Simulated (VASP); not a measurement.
```yaml
crystal:
  lattice:
    - [0.00000, 3.32774, 3.32774]
    - [3.32774, 0.00000, 3.32774]
    - [3.32774, 3.32774, 0.00000]
  atoms:
    - { symbol: Sn, position: [0.50000, 0.50000, 0.50000] }
    - { symbol: Sn, position: [0.75000, 0.75000, 0.75000] }
```

Computed with PBE GGA, VASP's PBE PAW potentials (set 64) (plane waves; VASP). Settings: PREC = Normal, EDIFF = 1E-5, 400 eV cut-off, 8×8×8 Γ-centred mesh, Gaussian smearing of 0.050 eV, potentials Sn_d.

Unless said otherwise, spin-orbit coupling is left out, though it shifts the bands of the heavy elements here.

Problem. Estimate the energy per atom (σ→0), band gap (on the k-mesh) with the smallest direct gap where there is one.

Solution. 
```
Quantity                                                     Value
------------------------  ----------------------------------------
band gap (on the k-mesh)  none (metal, semimetal or under 0.01 eV)
energy per atom (σ→0)                               -3842 meV/atom
```

Only differences to runs with the same potentials and settings are physical.

The compound is Sn in the diamond structure, grey tin, stable below 13 °C. It was relaxed first, which changed the volume by +8 %.
